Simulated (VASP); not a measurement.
Method: PBE GGA, VASP's PBE PAW potentials (set 64) (plane waves; VASP).

VASP ran on this input.

### POSCAR
```
NaI(110) slab
1
    4.6131967683     0.0000000000     0.0000000000
    0.0000000000     6.5240452564     0.0000000000
    0.0000000000     0.0000000000    24.3516916582
Na I
4 4
Direct
  0.0000000000   0.0000000000   0.3710046204
  0.5000000000   0.5000000000   0.4426712210
  0.0000000000   0.0000000000   0.5573287790
  0.5000000000   0.5000000000   0.6289953796
  0.5000000000   0.0000000000   0.4555047601
  0.0000000000   0.5000000000   0.3542284445
  0.5000000000   0.0000000000   0.6457715555
  0.0000000000   0.5000000000   0.5444952399
```

**INCAR**
```
! general
SYSTEM   =  NaI(110) slab
PREC     =  Normal
ENCUT    =  400
LREAL    =  .False.
LASPH    =  .True.

! electronic loop
EDIFF    =  1E-6
NELM     =  100
NELMIN   =  4
ALGO     =  Normal
LMAXMIX  =  4

! smearing
ISMEAR   =  0
SIGMA    =  0.05

! functional
GGA      =  PE

! output
LWAVE    =  .False.
LCHARG   =  .False.
LORBIT   =  11
LVHAR    =  .True.

! other
LDIPOL   =  .True.
IDIPOL   =  3
DIPOL    =  0.5 0.5 0.5
```

### KPOINTS
```
Automatic mesh
0
Gamma
5 3 1
0 0 0
```

POTCAR, in this order: Na_pv I (PBE.64 set). Program: vasp_std. Read from the step before: WAVECAR.

Output of the run:

File OUTCAR:
```
 ion  position               nearest neighbor table
   1  0.000  0.000  0.371-   5 3.09   5 3.09
   2  0.500  0.500  0.443-   6 3.16   6 3.16
   3  0.000  0.000  0.557-   7 3.16   7 3.16
   4  0.500  0.500  0.629-   8 3.09   8 3.09
   5  0.500  0.000  0.456-   1 3.09   1 3.09
   6  0.000  0.500  0.354-   2 3.16   2 3.16
   7  0.500  0.000  0.646-   3 3.16   3 3.16
   8  0.000  0.500  0.544-   4 3.09   4 3.09
  LATTYP: Found a simple orthorhombic cell.
 ALAT       =     4.6131967683
 B/A-ratio  =     1.4142135235
 C/A-ratio  =     5.2787021411
 Subroutine PRICEL returns:
 Original cell was already a primitive cell.
 Subroutine GETGRP returns: Found  8 space group operations
The static configuration has the point symmetry C_2v.
 The point group associated with its full space group is D_2h.
The dynamic configuration has the point symmetry C_2v.
 Subroutine INISYM returns: Found  8 space group operations
 Subroutine IBZKPT returns following result:
 Found      6 irreducible k-points:

 Following reciprocal coordinates:
            Coordinates               Weight
...
```

OSZICAR:
```
       N       E                     dE             d eps       ncg     rms          rms(c)
DAV:   1    -0.208654568489E+02   -0.20865E+02   -0.97713E-07   328   0.265E-03    0.374E-04
DAV:   2    -0.208654568508E+02   -0.18681E-08   -0.38443E-08   331   0.110E-03    0.290E-04
DAV:   3    -0.208654568494E+02    0.14188E-08   -0.40717E-09   297   0.504E-04    0.274E-04
DAV:   4    -0.208654568488E+02    0.57116E-09   -0.33562E-09   229   0.442E-04
   1 F= -.20865457E+02 E0= -.20865457E+02  d E =-.771295E-16
```

OUTCAR:
```
------------------------ aborting loop because EDIFF is reached ----------------------------------------
  FORCE on cell =-STRESS in cart. coord.  units (eV):
  Direction    XX          YY          ZZ          XY          YZ          ZX
  --------------------------------------------------------------------------------------
  Total        1.0763264     -2.6725761     -0.1710637      0.0000000      0.0000000      0.0000000
  in kB        2.3529163     -5.8424174     -0.3739558      0.0000000      0.0000000      0.0000000
  external PRESSURE =      -1.2878190 kB  Pullay stress =       0.0000000 kB
  volume of cell :      732.91
      direct lattice vectors                 reciprocal lattice vectors
     4.613196768  0.000000000  0.000000000     0.216769423  0.000000000  0.000000000
     0.000000000  6.524045256  0.000000000     0.000000000  0.153279133  0.000000000
     0.000000000  0.000000000 24.351691658     0.000000000  0.000000000  0.041064909
 POSITION                                       TOTAL-FORCE (eV/Angst)
 -----------------------------------------------------------------------------------
      0.00000      0.00000      9.03459         0.000000      0.000000      0.000522
      2.30660      3.26202     10.77979         0.000000      0.000000     -0.023123
      0.00000      0.00000     13.57190         0.000000      0.000000      0.023123
      2.30660      3.26202     15.31710         0.000000      0.000000     -0.000522
      2.30660      0.00000     11.09231         0.000000      0.000000      0.002001
      0.00000      3.26202      8.62606         0.000000      0.000000      0.000764
      2.30660      0.00000     15.72563         0.000000      0.000000     -0.000764
      0.00000      3.26202     13.25938         0.000000      0.000000     -0.002001
 -----------------------------------------------------------------------------------
    total drift:                                0.000000      0.000000      0.000000
  FREE ENERGIE OF THE ION-ELECTRON SYSTEM (eV)
  ---------------------------------------------------
  free  energy   TOTEN  =       -20.8654568488 eV

  energy  without entropy=      -20.8654568488  energy(sigma->0) =      -20.86545685

 total charge

# of ion       s       p       d       tot
------------------------------------------
    1        0.042   5.968   0.000   6.010
    2        0.043   5.971   0.000   6.014
    3        0.043   5.971   0.000   6.014
    4        0.042   5.968   0.000   6.010
    5        1.494   2.853   0.003   4.350
    6        1.494   2.834   0.002   4.329
    7        1.494   2.834   0.002   4.329
    8        1.494   2.853   0.003   4.350
--------------------------------------------------
tot          6.146  35.251   0.009  41.406
```
(Selected blocks of OUTCAR.)

The cell is a thin slab with vacuum, built from NaI (rock salt): (110) face.
